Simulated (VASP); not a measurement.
Calculation: PBEsol GGA, VASP's PBE PAW potentials (set 64) (plane waves; VASP). For the first row: Run with 400 eV cut-off, 7×7×7 Γ-centred mesh, tetrahedra with Blöchl corrections, potentials Si Ba_sv.

```csv
system,energy (eV/atom)
"BaSi2 (relaxed from the C54 structure, space group Fddd)",-4.4874
Si (diamond),-5.7459
Ba (bcc),-2.1495
```

The references are the elements' solids at the same level; no temperature or zero-point terms are added. The C54-derived cell is hypothetical: real BaSi₂ crystallises in another structure (orthorhombic, Pnma).

Question: What is the formation energy per atom of BaSi₂ in this hypothetical structure?

Answer: The references average (4×(-5.7459) + 2×(-2.1495))/6 = -4.5471 eV, so the formation energy is -4.4874 − (-4.5471) = 0.060 eV/atom.
